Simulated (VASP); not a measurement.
**AgCl in VASP: how settings move the PBE single point**

The PBE single point of AgCl built on the zincblende prototype, under +4.2 % biaxial strain in x and y, z held is repeated with altered inputs. Which of them can be trusted? This is a trial cell built on a prototype, not taken from a measured structure, and it needn't be the compound's ground state.

The runs shown are made with VASP 6.6.1. PAW datasets, plane waves. The calculation is spin-unpolarised, and the structure need not be a phase that has been made.

### Step 1. The cell

The cell comes from an earlier relaxation with r2SCAN in another program, then strained, with the atoms relaxed again.

Space group I-4m2 (No. 119), tetragonal; conventional cell a = 4.413 Å, c = 5.986 Å, 29.15 Å³ an atom. Ag has 4 Cl at 2.67 Å; Cl has 4 Ag at 2.67 Å.

The structure in full:

```cif
data_structure
_symmetry_space_group_name_H-M 'P 1'
_symmetry_Int_Tables_number 1
_cell_length_a 4.3240
_cell_length_b 4.3240
_cell_length_c 4.4130
_cell_angle_alpha 59.317
_cell_angle_beta 59.317
_cell_angle_gamma 61.367
_cell_volume 58.29
loop_
_atom_site_label
_atom_site_type_symbol
_atom_site_fract_x
_atom_site_fract_y
_atom_site_fract_z
_atom_site_occupancy
Ag1 Ag 0.00000 0.00000 0.00000 1
Cl1 Cl 0.25000 0.25000 0.25000 1
```

### Step 2. The reference run

File INCAR:

```
ENCUT = 520.000000
SIGMA = 0.020000
EDIFF = 1.00e-07
GGA = PE
PREC = Accurate
IBRION = -1
ISIF = 2
ISMEAR = -1
NBANDS = 16
NELM = 120
NSW = 0
LASPH = .TRUE.
LCHARG = .FALSE.
LWAVE = .FALSE.
LREAL = .FALSE.
```

File KPOINTS:

```
KPOINTS created by Atomic Simulation Environment
0
Gamma
8 8 8
0 0 0
```

File POSCAR:

```
Ag Cl
 1.0000000000000000
     0.0000000000000000    3.1204591353000000    2.9932461729000002
     3.1204591353000000    0.0000000000000000    2.9932461729000002
     3.1204591353000000    3.1204591353000000    0.0000000000000000
 Ag  Cl
   1   1
Cartesian
  0.0000000000000000  0.0000000000000000  0.0000000000000000
  1.5602295676499998  1.5602295676499998  1.4966230864500003
```

A file KPOINTS_OPT adds named points for the levels; it doesn't enter the self-consistent loop.

Potentials: the recommended PBE PAW datasets, 18 valence electrons.

Run with:

```
mpirun -np 1 vasp_std
```

The closing lines of the self-consistent loop in OSZICAR:

```text
DAV:  12    -0.544030359505E+01   -0.21726E-05   -0.19842E-06  2264   0.105E-02    0.447E-03
DAV:  13    -0.544030397901E+01   -0.38397E-06   -0.60178E-07  2440   0.685E-03    0.951E-04
DAV:  14    -0.544030402857E+01   -0.49562E-07   -0.21534E-08  1824   0.175E-03
   1 F= -.54403040E+01 E0= -.54403040E+01  d E =-.185957E-10
```

Run time: 52 s. Hardware: 1 MPI rank of Intel Xeon Platinum 8488C, shared host; peak memory 0.22 GiB.

Values of the reference: energy (σ→0) -5.4403 eV, pressure -1.37 GPa, gap on the mesh 1.32 eV.

### Step 3. Altered input 1

File INCAR:

```
ENCUT = 520.000000
EDIFF = 1.00e-07
GGA = PE
PREC = Accurate
IBRION = -1
ISIF = 2
NBANDS = 16
NELM = 120
NSW = 0
LASPH = .TRUE.
LCHARG = .FALSE.
LWAVE = .FALSE.
LREAL = .FALSE.
ISMEAR = -4
SIGMA = 0.01
```

KPOINTS is that of step 2.

POSCAR is that of step 2.

Run with:

```
mpirun -np 1 vasp_std
```

Printed to the terminal (iteration lines stand in OSZICAR):

```text
POSCAR found type information on POSCAR AgCl
 POSCAR found :  2 types and       2 ions
 LDA part: xc-table for (Slater+PW92), standard interpolation
 POSCAR, INCAR and KPOINTS ok, starting setup
 FFT: planning ... GRIDC
 FFT: planning ... GRID_SOFT
 FFT: planning ... GRID
 WAVECAR not read
 entering main loop
```

OSZICAR:

```text
N       E                     dE             d eps       ncg     rms          rms(c)
DAV:   1     0.100071476944E+03    0.10007E+03   -0.82130E+03  1920   0.968E+02
DAV:   2    -0.110861984216E+01   -0.10118E+03   -0.94056E+02  2296   0.210E+02
DAV:   3    -0.560712632513E+01   -0.44985E+01   -0.44866E+01  2408   0.466E+01
DAV:   4    -0.564686325150E+01   -0.39737E-01   -0.39732E-01  2528   0.470E+00
DAV:   5    -0.564755787095E+01   -0.69462E-03   -0.69461E-03  2344   0.621E-01    0.462E+00
DAV:   6    -0.544368512146E+01    0.20387E+00   -0.29670E-01  2536   0.658E+00    0.323E+00
DAV:   7    -0.543985154078E+01    0.38336E-02   -0.10375E-01  2176   0.212E+00    0.179E+00
DAV:   8    -0.543986993722E+01   -0.18396E-04   -0.67513E-03  2296   0.832E-01    0.225E-01
DAV:   9    -0.544004890391E+01   -0.17897E-03   -0.76949E-04  2448   0.388E-01    0.554E-02
DAV:  10    -0.544028546149E+01   -0.23656E-03   -0.32182E-04  2208   0.121E-01    0.440E-02
DAV:  11    -0.544030142236E+01   -0.15961E-04   -0.11345E-05  2560   0.247E-02    0.819E-03
DAV:  12    -0.544030359501E+01   -0.21726E-05   -0.19842E-06  2264   0.105E-02    0.447E-03
DAV:  13    -0.544030397893E+01   -0.38392E-06   -0.60178E-07  2440   0.685E-03    0.951E-04
DAV:  14    -0.544030402853E+01   -0.49603E-07   -0.21533E-08  1824   0.175E-03
   1 F= -.54403040E+01 E0= -.54403040E+01  d E =0.000000E+00
```

Parts of OUTCAR:

```text
k-points           NKPTS =     59   k-points in BZ     NKDIM =     59   number of bands    NBANDS=     16

   NELECT =      18.0000    total number of electrons

   dimension x,y,z NGX =    32 NGY =   32 NGZ =   36
   dimension x,y,z NGXF=    64 NGYF=   64 NGZF=   72

  energy-cutoff  :      520.00
  volume of cell :       58.29
      direct lattice vectors                 reciprocal lattice vectors
     0.000000000  3.120459135  2.993246173    -0.160232831  0.160232831  0.167042726
     3.120459135  0.000000000  2.993246173     0.160232831 -0.160232831  0.167042726
     3.120459135  3.120459135  0.000000000     0.160232831  0.160232831 -0.167042726

 k-points in reciprocal lattice and weights: KPOINTS created by Atomic Simulation Env
   0.00000000  0.00000000  0.00000000       0.002
   0.12500000  0.00000000  0.00000000       0.016
   0.25000000  0.00000000  0.00000000       0.016
   0.37500000  0.00000000  0.00000000       0.016
   0.50000000  0.00000000  0.00000000       0.008
   0.12500000  0.12500000  0.00000000       0.004
   0.25000000  0.12500000  0.00000000       0.016
   0.37500000  0.12500000  0.00000000       0.016
[... 51 more k-points ...]

 E-fermi :   1.0279

 k-point     1 :       0.0000    0.0000    0.0000
  band No.  band energies     occupation
      1     -13.4632      2.00000
      2      -2.6695      2.00000
      3      -2.6695      2.00000
      4      -2.6353      2.00000
      5      -0.9492      2.00000
      6      -0.9159      2.00000
      7       0.9236      2.00000
      8       0.9236      2.00000
      9       0.9710      2.00000
     10       2.2915      0.00000
     11       9.0922      0.00000
     12       9.0922      0.00000
     13       9.1233      0.00000
     14      13.2857      0.00000
     15      13.3657      0.00000
     16      13.7053      0.00000

 k-point     2 :       0.1250    0.0000    0.0000
  band No.  band energies     occupation
      1     -13.4428      2.00000
      2      -2.6967      2.00000
      3      -2.6462      2.00000
      4      -2.6127      2.00000
      5      -0.9501      2.00000
      6      -0.9212      2.00000
      7       0.5813      2.00000
      8       0.8615      2.00000
      9       0.8937      2.00000
     10       2.7591      0.00000
     11       8.6198      0.00000
     12       9.1988      0.00000
     13       9.2566      0.00000
     14      12.8155      0.00000
     15      13.0787      0.00000
     16      13.8998      0.00000

 k-point     3 :       0.2500    0.0000    0.0000
  band No.  band energies     occupation
      1     -13.3931      2.00000
      2      -2.7418      2.00000
      3      -2.5918      2.00000
      4      -2.5441      2.00000
      5      -0.9380      2.00000
      6      -0.9228      2.00000
      7      -0.0334      2.00000
      8       0.7022      2.00000
      9       0.7287      2.00000
     10       3.6346      0.00000
     11       7.9025      0.00000
     12       9.3450      0.00000
     13       9.5160      0.00000
     14      12.6440      0.00000
     15      12.7208      0.00000
     16      13.2937      0.00000

[... the tables of k-points 4 to 59 left out ...]

  Total       -0.5270460     -0.5270460     -0.4447587      0.0000000     -0.0000000     -0.0000000
  in kB      -14.4860410    -14.4860410    -12.2243454      0.0000000     -0.0000000     -0.0000000
  external PRESSURE =     -13.7321424 kB  Pullay stress =       0.0000000 kB

 POSITION                                       TOTAL-FORCE (eV/Angst)
 -----------------------------------------------------------------------------------
      0.00000      0.00000      0.00000        -0.000000     -0.000000      0.000000
      1.56023      1.56023      1.49662         0.000000      0.000000     -0.000000
 -----------------------------------------------------------------------------------
    total drift:                               -0.000001     -0.000001      0.000002

  FREE ENERGIE OF THE ION-ELECTRON SYSTEM (eV)
  ---------------------------------------------------
  free  energy   TOTEN  =        -5.4403040285 eV

  energy  without entropy=       -5.4403040285  energy(sigma->0) =       -5.44030403
```

Run time: 51 s. Hardware: 1 MPI rank of Intel Xeon Platinum 8488C, shared host; peak memory 0.21 GiB.

Changed: ISMEAR = -4, SIGMA = 0.01. VASP runs to the end. Against the reference the energy moves by less than 0.1 meV/atom.

### Step 4. Altered input 2

INCAR: that of step 2 with these lines changed.

```diff
@@ -9,3 +9,2 @@
 NBANDS = 16
-NELM = 120
 NSW = 0
@@ -15 +14,4 @@
 LREAL = .FALSE.
+IMIX = 1
+AMIX = 0.2
+NELM = 87
```

KPOINTS is that of step 2.

POSCAR is that of step 2.

Run with:

```
mpirun -np 1 vasp_std
```

Printed to the terminal (iteration lines stand in OSZICAR):

```text
POSCAR found type information on POSCAR AgCl
 POSCAR found :  2 types and       2 ions
 LDA part: xc-table for (Slater+PW92), standard interpolation
 POSCAR, INCAR and KPOINTS ok, starting setup
 FFT: planning ... GRIDC
 FFT: planning ... GRID_SOFT
 FFT: planning ... GRID
 WAVECAR not read
 entering main loop
```

OSZICAR, cut to the lines that bear on the results:

```text
N       E                     dE             d eps       ncg     rms          rms(c)
DAV:   1     0.999562925649E+02    0.99956E+02   -0.82130E+03  1920   0.968E+02
DAV:   2    -0.110861984220E+01   -0.10106E+03   -0.93367E+02  2296   0.210E+02
DAV:   3    -0.560712632518E+01   -0.44985E+01   -0.44866E+01  2408   0.466E+01
DAV:   4    -0.564686325151E+01   -0.39737E-01   -0.39732E-01  2528   0.470E+00
DAV:   5    -0.564755787096E+01   -0.69462E-03   -0.69461E-03  2344   0.621E-01    0.462E+00
DAV:   6    -0.551118270743E+01    0.13638E+00   -0.73945E-02  2576   0.329E+00    0.385E+00
DAV:   7    -0.546513759998E+01    0.46045E-01   -0.56938E-02  2392   0.208E+00    0.332E+00
DAV:   8    -0.544931491759E+01    0.15823E-01   -0.94592E-03  2528   0.101E+00    0.274E+00
DAV:   9    -0.544337274192E+01    0.59422E-02   -0.48659E-03  2400   0.616E-01    0.226E+00
DAV:  10    -0.544106765141E+01    0.23051E-02   -0.12928E-03  2392   0.341E-01    0.182E+00
[... 22 lines left out ...]
DAV:  33    -0.544030044443E+01   -0.12502E-05   -0.14220E-07  2176   0.245E-03    0.964E-03
DAV:  34    -0.544030137455E+01   -0.93012E-06   -0.10312E-07  1944   0.209E-03    0.774E-03
DAV:  35    -0.544030206530E+01   -0.69076E-06   -0.79243E-08  1760   0.188E-03    0.623E-03
DAV:  36    -0.544030257809E+01   -0.51279E-06   -0.59075E-08  1760   0.166E-03    0.503E-03
DAV:  37    -0.544030295843E+01   -0.38034E-06   -0.42702E-08  1752   0.141E-03    0.407E-03
DAV:  38    -0.544030324012E+01   -0.28169E-06   -0.31185E-08  1704   0.120E-03    0.330E-03
DAV:  39    -0.544030344843E+01   -0.20831E-06   -0.23007E-08  1744   0.103E-03    0.268E-03
DAV:  40    -0.544030360230E+01   -0.15386E-06   -0.16995E-08  1712   0.880E-04    0.218E-03
DAV:  41    -0.544030371581E+01   -0.11351E-06   -0.12582E-08  1672   0.755E-04    0.178E-03
DAV:  42    -0.544030379941E+01   -0.83600E-07   -0.93044E-09  1632   0.647E-04
   1 F= -.54403038E+01 E0= -.54403038E+01  d E =-.190596E-10
```

From OUTCAR:

```text
k-points           NKPTS =     59   k-points in BZ     NKDIM =     59   number of bands    NBANDS=     16

   NELECT =      18.0000    total number of electrons

   dimension x,y,z NGX =    32 NGY =   32 NGZ =   36
   dimension x,y,z NGXF=    64 NGYF=   64 NGZF=   72

  energy-cutoff  :      520.00
  volume of cell :       58.29
      direct lattice vectors                 reciprocal lattice vectors
     0.000000000  3.120459135  2.993246173    -0.160232831  0.160232831  0.167042726
     3.120459135  0.000000000  2.993246173     0.160232831 -0.160232831  0.167042726
     3.120459135  3.120459135  0.000000000     0.160232831  0.160232831 -0.167042726

 k-points in reciprocal lattice and weights: KPOINTS created by Atomic Simulation Env
   0.00000000  0.00000000  0.00000000       0.002
   0.12500000  0.00000000  0.00000000       0.016
   0.25000000  0.00000000  0.00000000       0.016
   0.37500000  0.00000000  0.00000000       0.016
   0.50000000  0.00000000  0.00000000       0.008
   0.12500000  0.12500000  0.00000000       0.004
   0.25000000  0.12500000  0.00000000       0.016
   0.37500000  0.12500000  0.00000000       0.016
[... 51 more k-points ...]

 E-fermi :   1.3427

 k-point     1 :       0.0000    0.0000    0.0000
  band No.  band energies     occupation
      1     -13.4635      2.00000
      2      -2.6697      2.00000
      3      -2.6697      2.00000
      4      -2.6356      2.00000
      5      -0.9494      2.00000
      6      -0.9161      2.00000
      7       0.9234      2.00000
      8       0.9234      2.00000
      9       0.9708      2.00000
     10       2.2910      0.00000
     11       9.0921      0.00000
     12       9.0921      0.00000
     13       9.1231      0.00000
     14      13.2856      0.00000
     15      13.3651      0.00000
     16      13.7051      0.00000

 k-point     2 :       0.1250    0.0000    0.0000
  band No.  band energies     occupation
      1     -13.4431      2.00000
      2      -2.6969      2.00000
      3      -2.6464      2.00000
      4      -2.6129      2.00000
      5      -0.9503      2.00000
      6      -0.9214      2.00000
      7       0.5810      2.00000
      8       0.8613      2.00000
      9       0.8935      2.00000
     10       2.7587      0.00000
     11       8.6196      0.00000
     12       9.1986      0.00000
     13       9.2564      0.00000
     14      12.8153      0.00000
     15      13.0784      0.00000
     16      13.8992      0.00000

 k-point     3 :       0.2500    0.0000    0.0000
  band No.  band energies     occupation
      1     -13.3934      2.00000
      2      -2.7421      2.00000
      3      -2.5921      2.00000
      4      -2.5443      2.00000
      5      -0.9382      2.00000
      6      -0.9230      2.00000
      7      -0.0336      2.00000
      8       0.7020      2.00000
      9       0.7285      2.00000
     10       3.6342      0.00000
     11       7.9021      0.00000
     12       9.3448      0.00000
     13       9.5158      0.00000
     14      12.6437      0.00000
     15      12.7204      0.00000
     16      13.2928      0.00000

[... the tables of k-points 4 to 59 left out ...]

  Total       -0.5265595     -0.5265595     -0.4442417      0.0000000      0.0000000      0.0000000
  in kB      -14.4726676    -14.4726676    -12.2101348      0.0000000      0.0000000      0.0000000
  external PRESSURE =     -13.7184900 kB  Pullay stress =       0.0000000 kB

 POSITION                                       TOTAL-FORCE (eV/Angst)
 -----------------------------------------------------------------------------------
      0.00000      0.00000      0.00000         0.000000     -0.000000     -0.000000
      1.56023      1.56023      1.49662        -0.000000      0.000000      0.000000
 -----------------------------------------------------------------------------------
    total drift:                               -0.000001     -0.000001      0.000002

  FREE ENERGIE OF THE ION-ELECTRON SYSTEM (eV)
  ---------------------------------------------------
  free  energy   TOTEN  =        -5.4403037994 eV

  energy  without entropy=       -5.4403037994  energy(sigma->0) =       -5.44030380
```

Wall time 2.4 min (1 MPI rank of Intel Xeon Platinum 8488C, shared host); peak memory 0.21 GiB.

Changed: IMIX = 1, AMIX = 0.2, NELM = 87. VASP runs to the end. Against the reference the energy moves by less than 0.1 meV/atom. These tags change the road and not the goal, and the results agree.

(Part 1 of 2 ends here.)
